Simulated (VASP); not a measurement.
Elastic constants (GPa) of a crystal from PBEsol GGA, VASP's PBE PAW potentials (set 64) in VASP:

```json
[
 {"": "xx", "xx": "12.5", "yy": "7.7", "zz": "7.7", "yz": "0.0", "xz": "0.0", "xy": "0.0"},
 {"": "yy", "xx": "7.7", "yy": "12.5", "zz": "7.7", "yz": "0.0", "xz": "0.0", "xy": "0.0"},
 {"": "zz", "xx": "7.7", "yy": "7.7", "zz": "12.5", "yz": "0.0", "xz": "0.0", "xy": "0.0"},
 {"": "yz", "xx": "0.0", "yy": "0.0", "zz": "0.0", "yz": "11.0", "xz": "0.0", "xy": "0.0"},
 {"": "xz", "xx": "0.0", "yy": "0.0", "zz": "0.0", "yz": "0.0", "xz": "11.0", "xy": "0.0"},
 {"": "xy", "xx": "0.0", "yy": "0.0", "zz": "0.0", "yz": "0.0", "xz": "0.0", "xy": "11.0"}
]
```

Finite-difference elastic constants of metals are sensitive to mesh and smearing, shear constants most of all; these are from one 10×10×10 k-mesh with a smearing of 0.1 eV.

Question: Work out the Voigt, Reuss and Hill moduli, Young's modulus and Poisson's ratio.

Answer: All eigenvalues are positive (smallest 4.8 GPa), so the crystal is elastically stable. K_V = (C11+C22+C33+2(C12+C13+C23))/9 = (37.5 + 2×23.1)/9 = 9.3 GPa; G_V = (37.5 − 23.1 + 3×33.0)/15 = 7.6 GPa. From the compliances, K_R = 9.3 GPa and G_R = 4.5 GPa. Hill: K = 9.3 GPa, G = 6.0 GPa, E = 9KG/(3K+G) = 14.9 GPa, ν = (3K−2G)/(2(3K+G)) = 0.233. K/G = 1.54, below Pugh's 1.75; universal anisotropy A^U = 3.36.

Question: With a density of 3.89 g/cm³, what are the mean sound speeds?

Answer: v_l = √((K+4G/3)/ρ) = 2.11 km/s and v_t = √(G/ρ) = 1.25 km/s. The crystal is Ba (bcc), cubic.

The compound is Ba in the bcc structure. It was relaxed first, which changed the volume by -7 %.
